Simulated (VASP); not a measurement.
# BaY2NiBO4 (a cell with a defect) in VASP: single point with PBE+U

Aim: the single point of BaY2NiBO4 (a cell with a defect) with PBE+U.

All numbers are computed with VASP 6.6.1; they aren't measurements. Logs are shortened: lines on timing, memory, paths and dates and some standing lists are left out, and cuts for length are marked.

### Step 1. The structure

The cell holds a defect, 9 atoms: a = 6.064 Å, b = 3.637 Å, c = 7.034 Å, α = 74.97°, β = 66.10°, γ = 89.96°.

The cell was built by a generator and needn't be a form met in nature.

### Step 2. Single point, PBE+U, collinear spin, twin_end start

Input file INCAR:

```
SYSTEM = BaY2NiBO4
ALGO = Normal
EDIFF = 1E-6
ENCUT = 520
GGA = PE
ISIF = 2
ISMEAR = -1
ISPIN = 2
LASPH = .True.
LCHARG = .False.
LDAU = .True.
LDAUJ = 0 0.64 0 0 0
LDAUL = -1 2 -1 -1 -1
LDAUPRINT = 1
LDAUTYPE = 1
LDAUU = 0 4.61 0 0 0
LMAXMIX = 4
LORBIT = 11
LREAL = .False.
LWAVE = .False.
MAGMOM = -0.03 0.87 -0.01 -0.03 -0.05 0.06 -0.03 0.02 -0.33
NBANDS = 48
NELM = 150
PREC = Accurate
SIGMA = 0.1
```

Input file KPOINTS:

```
Automatic mesh
0
Gamma
  4 5 3
  0.5 0.5 0.5
```

Input file POSCAR:

```
BaY2NiBO4
1.0
    0.0024004875      6.0628307529      0.0916366016
    3.6370620380      0.0011218082     -0.0013217702
    1.8203892123      2.9414938109     -6.1241664733
Ba Ni Y O B
1 1 2 4 1
Direct
    0.0534935290      0.0129728135     -0.0272673104
    0.5663124754      0.4970147457      0.0059056370
    0.6882155444      0.1937866621      0.6132892991
    0.2565954915      0.7925824872      0.4151290578
    0.0729639672      0.3210526347      0.3587973187
    0.8677399218      0.6403579004      0.7195004471
    0.3960134367      0.6616367818      0.6772203895
    0.4706546468      0.9955282010      1.0090704942
    0.6349649871      0.3744697735      0.2505536670
```

Potentials or basis: VASP PAW PBE potentials, release 64 (Ba_sv, Ni, Y_sv, O, B).

Run with:

```
$ cat potpaw_PBE.64/Ba_sv/POTCAR potpaw_PBE.64/Ni/POTCAR potpaw_PBE.64/Y_sv/POTCAR potpaw_PBE.64/O/POTCAR potpaw_PBE.64/B/POTCAR > POTCAR
$ mpirun -np 1 vasp_std > vasp.out
```

OUTCAR:

```text
SYSTEM = BaY2NiBO4
   EDIFF = 1E-6
   ENCUT = 520
   GGA = PE
   ISIF = 2
   ISMEAR = -1
   ISPIN = 2
   LASPH = .True.
   LORBIT = 11
   LREAL = .False.
   NELM = 150
   PREC = Accurate

 ion  position               nearest neighbor table
   1  0.053  0.013  0.973-   8 2.64   7 2.85   7 2.86   6 3.03   6 3.03   9 3.05   9 3.05   5 3.23
                             5 3.24   2 3.39   2 3.40   3 3.59   2 3.69   2 3.69   4 3.69   4 3.91
   2  0.566  0.497  0.006-   9 1.87   8 1.91   8 1.91   6 2.04   3 3.05   3 3.05   4 3.19   4 3.19
                             1 3.39   1 3.40   1 3.69   1 3.69
   3  0.688  0.194  0.613-   5 2.25   6 2.38   6 2.38   7 2.45   8 2.45   7 2.45   9 2.62   2 3.05
                             2 3.05   1 3.59   4 3.62   4 3.62   4 3.86   4 3.86   1 3.92   1 4.36
   4  0.257  0.793  0.415-   5 2.25   5 2.25   7 2.27   6 2.40   8 2.51   9 2.77   9 2.77   2 3.19
                             2 3.19   3 3.62   3 3.62   1 3.69   3 3.86   3 3.86   1 3.91   1 3.91
   5  0.073  0.321  0.359-   3 2.25   4 2.25   4 2.25   1 3.23   1 3.24
   6  0.868  0.640  0.720-   2 2.04   3 2.38   3 2.38   4 2.40   1 3.03   1 3.03
   7  0.396  0.662  0.677-   4 2.27   3 2.45   3 2.45   1 2.85   1 2.86
   8  0.471  0.996  0.009-   2 1.91   2 1.91   3 2.45   4 2.51   1 2.64
   9  0.635  0.374  0.251-   2 1.87   3 2.62   4 2.77   4 2.77   1 3.05   1 3.05

  LATTYP: Found a triclinic cell.
 ALAT       =     7.1887797471
 B/A-ratio  =     0.8434705085
 C/A-ratio  =     0.5059359974
 COS(alpha) =     0.0006988003
 COS(beta)  =     0.2528631851
 COS(gamma) =     0.4474667692

  Lattice vectors:

 A1 = (  -1.8190733132,  -3.1224587502,  -6.2144813047)
 A2 = (  -0.0024004875,  -6.0628307529,  -0.0916366016)
 A3 = (  -3.6370620380,  -0.0011218082,   0.0013217702)

Analysis of symmetry for initial positions (statically):
=====================================================================
 Subroutine PRICEL returns:
 Original cell was already a primitive cell.

 Routine SETGRP: Setting up the symmetry group for a
 triclinic supercell.

 Subroutine GETGRP returns: Found  1 space group operations
 (whereof  1 operations were pure point group operations)
 out of a pool of  2 trial point group operations.

The static configuration has the point symmetry C_1 .

Analysis of symmetry for dynamics (positions and initial velocities):
=====================================================================
 Subroutine PRICEL returns:
 Original cell was already a primitive cell.

 Routine SETGRP: Setting up the symmetry group for a
 triclinic supercell.

 Subroutine GETGRP returns: Found  1 space group operations
 (whereof  1 operations were pure point group operations)
 out of a pool of  2 trial point group operations.

The dynamic configuration has the point symmetry C_1 .

Analysis of structural, dynamic, and magnetic symmetry:
=====================================================================
 Subroutine PRICEL returns:
 Original cell was already a primitive cell.

 Routine SETGRP: Setting up the symmetry group for a
 triclinic supercell.

 Subroutine GETGRP returns: Found  1 space group operations
 (whereof  1 operations were pure point group operations)
 out of a pool of  2 trial point group operations.

The overall configuration has the point symmetry C_1 .

 Subroutine INISYM returns: Found  1 space group operations
 (whereof  1 operations are pure point group operations),
 and found     1 'primitive' translations

----------------------------------------------------------------------------------------

                                     Primitive cell

[... 133 lines left out ...]
   GGA     = PE    functional components
   LHFCALC =     F    Hartree Fock is set to
   AEXX    =    0.0000 exact exchange contribution
   IVDW    =     0    specifies the selected vdW correction
   LEPSILON=     F    determine dielectric tensor
   LRPA    =     F    only Hartree local field effects (RPA)
 spin polarized calculation
  energy-cutoff  :      520.00
  volume of cell :      136.01
 maximum number of plane-waves:      3683
 NGX is ok and might be reduce to    48
   NGX = 23   NGY = 13   NGZ = 27

 number of electron      68.9999993 magnetization       0.0534172

atom =   2  type =  2  l = 2

 onsite density matrix

spin component  1

  0.9446  0.0000  0.0000  0.0229  0.0000
  0.0000  0.9194  0.0302 -0.0000 -0.0664
  0.0000  0.0302  0.9204 -0.0001 -0.0078
  0.0229 -0.0000 -0.0001  0.9574 -0.0000
  0.0000 -0.0664 -0.0078 -0.0000  0.9143

spin component  2

  0.9405  0.0000  0.0000  0.0213 -0.0000
  0.0000  0.6019 -0.2227 -0.0002  0.0665
  0.0000 -0.2227  0.6433 -0.0003  0.2519
  0.0213 -0.0002 -0.0003  0.9600  0.0002
 -0.0000  0.0665  0.2519  0.0002  0.6952

 occupancies and eigenvectors

  o =  0.2747  v =  0.0000  0.0000  0.0000  0.0000  0.0000 -0.0001  0.5563  0.6711  0.0006 -0.4901      0.0000  0.0000  0.0000  0.0000  0.0000  0.0000  0.0000  0.0000  0.0000  0.0000
  o =  0.7070  v =  0.0000  0.0000  0.0000  0.0000  0.0000  0.0000  0.7593 -0.1709 -0.0002  0.6279      0.0000  0.0000  0.0000  0.0000  0.0000  0.0000  0.0000  0.0000  0.0000  0.0000
  o =  0.8469  v = -0.0002  0.7073 -0.2197  0.0002  0.6719  0.0000  0.0000  0.0000  0.0000  0.0000      0.0000  0.0000  0.0000  0.0000  0.0000  0.0000  0.0000  0.0000  0.0000  0.0000
  o =  0.9136  v =  0.0031  0.1019 -0.9088 -0.0033 -0.4045  0.0000  0.0000  0.0000  0.0000  0.0000      0.0000  0.0000  0.0000  0.0000  0.0000  0.0000  0.0000  0.0000  0.0000  0.0000
  o =  0.9268  v =  0.0000  0.0000  0.0000  0.0000  0.0000  0.8419 -0.0002  0.0008 -0.5396  0.0002      0.0000  0.0000  0.0000  0.0000  0.0000  0.0000  0.0000  0.0000  0.0000  0.0000
  o =  0.9272  v =  0.7967 -0.0003  0.0040 -0.6044  0.0020  0.0000  0.0000  0.0000  0.0000  0.0000      0.0000  0.0000  0.0000  0.0000  0.0000  0.0000  0.0000  0.0000  0.0000  0.0000
  o =  0.9586  v =  0.0000  0.0000  0.0000  0.0000  0.0000 -0.0002 -0.3376  0.7214  0.0010  0.6046      0.0000  0.0000  0.0000  0.0000  0.0000  0.0000  0.0000  0.0000  0.0000  0.0000
  o =  0.9736  v =  0.0000  0.0000  0.0000  0.0000  0.0000 -0.5396 -0.0001  0.0009 -0.8419  0.0001      0.0000  0.0000  0.0000  0.0000  0.0000  0.0000  0.0000  0.0000  0.0000  0.0000
  o =  0.9747  v = -0.6044  0.0002  0.0008 -0.7967  0.0001  0.0000  0.0000  0.0000  0.0000  0.0000      0.0000  0.0000  0.0000  0.0000  0.0000  0.0000  0.0000  0.0000  0.0000  0.0000
  o =  0.9936  v =  0.0003  0.6995  0.3546  0.0003 -0.6205  0.0000  0.0000  0.0000  0.0000  0.0000      0.0000  0.0000  0.0000  0.0000  0.0000  0.0000  0.0000  0.0000  0.0000  0.0000

 number of electron      68.9999993 magnetization      -0.1705681

 Free energy of the ion-electron system (eV)
  ---------------------------------------------------
  ext. energy  EPLUGINS =         0.00000000
  ---------------------------------------------------
  free energy    TOTEN  =       -62.40270687 eV

  energy without entropy =      -62.32850338  energy(sigma->0) =      -62.36560513

 E-fermi :   4.5914     XC(G=0): -10.5384

 val. band max:        4.4879161717   @ k =  -0.1250   0.3000   0.1667
 cond. band min:       4.5938628626   @ k =   0.1250  -0.3000   0.1667
 fundamental gap:      0.1059466908
 Fermi energy:         4.5913857009

 spin component 1

 k-point     1 :       0.1250    0.1000    0.1667
  band No.  band energies     occupation
      1     -37.6961      1.00000
      2     -37.4656      1.00000
      3     -23.2626      1.00000
      4     -18.2347      1.00000
      5     -17.9509      1.00000
      6     -17.7839      1.00000
[... 2345 lines left out ...]
     45       9.5114      0.00000
     46       9.7227      0.00000

 [... further k-points ...]

 [bands above 46 left out]

------------------------ aborting loop because EDIFF is reached ----------------------------------------

  FORCE on cell =-STRESS in cart. coord.  units (eV):
  Direction    XX          YY          ZZ          XY          YZ          ZX
  --------------------------------------------------------------------------------------
  -------------------------------------------------------------------------------------
  Total       -0.7420760      0.0648316     -0.7221811      0.0011427      0.2210058      0.0010067
  in kB       -8.7416130      0.7637128     -8.5072526      0.0134610      2.6034358      0.0118586
  external PRESSURE =      -5.4950510 kB  Pullay stress =       0.0000000 kB

 VOLUME and BASIS-vectors are now :
 -----------------------------------------------------------------------------
  energy-cutoff  :      520.00
  volume of cell :      136.01
      direct lattice vectors                 reciprocal lattice vectors
     0.002400487  6.062830753  0.091636602    -0.000021926  0.163750792  0.078644503
     3.637062038  0.001121808 -0.001321770     0.274977076 -0.001334584  0.081095058
     1.820389212  2.941493811 -6.124166473    -0.000059676  0.002450510 -0.162128263

 POSITION                                       TOTAL-FORCE (eV/Angst)
 -----------------------------------------------------------------------------------
      1.81806      3.18562     -5.95229         0.000517     -0.098258     -0.030570
      1.81978      3.45139      0.01507         0.000319      0.078483     -0.128073
      1.82289      5.97674     -3.69308         0.000244     -0.003132     -0.056782
      3.63898      2.77768     -2.51985         0.001012      0.046780      0.025654
      1.82101      1.49813     -2.19107         0.000424      0.010207      0.032657
      3.64088      7.37808     -4.32767        -0.001072     -0.074785     -0.128060
      3.64017      4.39374     -4.11200        -0.000835      0.029391      0.057079
      3.63844      2.88130     -0.01374        -0.000623      0.255253     -0.027666
      1.81960      4.58711     -1.47674         0.000013     -0.243940      0.255762
 -----------------------------------------------------------------------------------
    total drift:                               -0.000434      0.000491     -0.000402

  FREE ENERGIE OF THE ION-ELECTRON SYSTEM (eV)
  ---------------------------------------------------
  free  energy   TOTEN  =       -62.4027068702 eV

  energy  without entropy=      -62.3285033815  energy(sigma->0) =      -62.36560513

 total charge

# of ion       s       p       d       f       tot
--------------------------------------------------
    1        2.010   5.613   0.322   0.000   7.946
    2        0.464   0.523   8.464   0.000   9.451
    3        2.171   6.413   0.956   0.113   9.654
    4        2.180   6.439   1.023   0.119   9.761
    5        1.563   3.441   0.000   0.000   5.005
    6        1.554   3.433   0.000   0.000   4.987
    7        1.558   3.412   0.000   0.000   4.971
    8        1.556   3.440   0.000   0.000   4.996
    9        0.812   0.879   0.000   0.000   1.691
--------------------------------------------------
tot         13.869  33.594  10.766   0.232  58.461

 magnetization (x)

# of ion       s       p       d       f       tot
--------------------------------------------------
    1       -0.004  -0.012  -0.032   0.000  -0.048
    2       -0.002  -0.008   0.816   0.000   0.806
    3       -0.002  -0.007  -0.020  -0.003  -0.031
    4       -0.007  -0.032  -0.052  -0.006  -0.097
    5       -0.003  -0.039   0.000   0.000  -0.042
    6        0.003   0.044   0.000   0.000   0.047
    7       -0.001  -0.025   0.000   0.000  -0.026
    8        0.001   0.017   0.000   0.000   0.018
    9       -0.019  -0.338   0.000   0.000  -0.357
--------------------------------------------------
tot         -0.034  -0.399   0.712  -0.009   0.270
```

Wall time 9.3 min (1 thread of Intel Xeon 6975P-C (Granite Rapids), shared host); peak memory 0.53 GiB.

What came out:

| Item | Value |
| --- | --- |
| Free energy | -62.4027 eV |
| Pressure | -0.5 GPa |
| Largest force | 0.353 eV/Å |
| Band gap on the k mesh | none (metal or under the smearing width) |
| Net moment | -0.17 μB per cell |
| Site moments | Ba -0.05; Ni +0.81; Y -0.03, -0.10; O -0.04, +0.05, -0.03, +0.02; B -0.36 μB |
| Valence electrons inside the program's atomic spheres | Ba 7.95; Ni 9.45; Y 9.65, 9.76; O 5.00, 4.99, 4.97; B 1.69 |

Forces in eV/Å, atoms in the order of the input:
```
Ba   0.001 -0.098 -0.031
Ni   0.000  0.078 -0.128
Y    0.000 -0.003 -0.057
Y    0.001  0.047  0.026
O    0.000  0.010  0.033
O   -0.001 -0.075 -0.128
O   -0.001  0.029  0.057
O   -0.001  0.255 -0.028
B    0.000 -0.244  0.256
```

Eigenvalues of the final occupation matrices:
| site | spin | trace | eigenvalues |
| --- | --- | --- | --- |
| site 2 d | 1 | 4.66 | 0.85 0.91 0.93 0.97 0.99 |
| site 2 d | 2 | 3.84 | 0.27 0.71 0.93 0.96 0.97 |

Caveat: the k mesh is coarse (spacing up to 0.36 Å⁻¹), so the values aren't converged.
